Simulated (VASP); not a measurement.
Write the native input for VASP 6.6.1 that does the following.

```
Task                   : single point
Functional             : PBE
Potentials or basis    : VASP PAW PBE potentials, release 64 (W_sv, F)
Cutoff                 : 400 eV
k mesh                 : 1 × 1 × 1
Occupations            : gaussian, width 0.01 eV
Spin                   : no spin polarisation
Further INCAR settings : ALGO = Normal; EDIFF = 1e-06; ISYM = 0
```

The structure of WF6 lies in POSCAR:

```
WF6                                     
1.0
   14.0953369171      0.0000000000      0.0000000000
    0.0000000000     14.5953369171      0.0000000000
    0.0000000000      0.0000000000     15.0953369171
  W               F             
     1     6
Selective dynamics
Direct
     0.5000000442000001    0.5034256826999979    0.4999998632000029   F   F   F
     0.5150560265697802    0.4013759057970423    0.4269577621280001   T   T   T
     0.4771188498682443    0.4265123226989925    0.5963455567382310   T   T   T
     0.5228797985066387    0.5803395265344251    0.4036548964404871   T   T   T
     0.4849452176174515    0.6054769770134604    0.5730405641798854   T   T   T
     0.3705333097804106    0.5051475430611168    0.4744818026773276   T   T   T
     0.6294669757841471    0.5017018288428456    0.5255190558916325   T   T   T
```

The input as run:

INCAR

```
  PREC = Accurate
  ENCUT = 400
  EDIFF = 1E-6
  ISMEAR = 0
  SIGMA = 0.01
  LREAL = False
  LASPH = True
  NELM = 60
  ALGO = Normal
  ISIF = 2
  LWAVE = False
  LCHARG = False
  GGA = PE
  ISYM = 0
```

KPOINTS

```
regular mesh
0
Gamma
  1 1 1
```

Potentials or basis: VASP PAW PBE potentials, release 64 (W_sv, F).

Command:

```sh
$ cat potpaw_PBE.64/W_sv/POTCAR potpaw_PBE.64/F/POTCAR > POTCAR
$ mpirun -np 1 vasp_gam > vasp.out
```

It gave:

```yaml
Largest_force: 0.009 eV/Å
Gap_between_the_frontier_levels: 5.16 eV
```

Caveat: spin-orbit coupling is left out, which moves the levels of the heavy elements.

Wall time 5.3 min on 1 thread of Intel(R) Xeon(R) Platinum 8375C CPU @ 2.90GHz (Ice Lake) (shared host), peak memory 1.4 GiB.
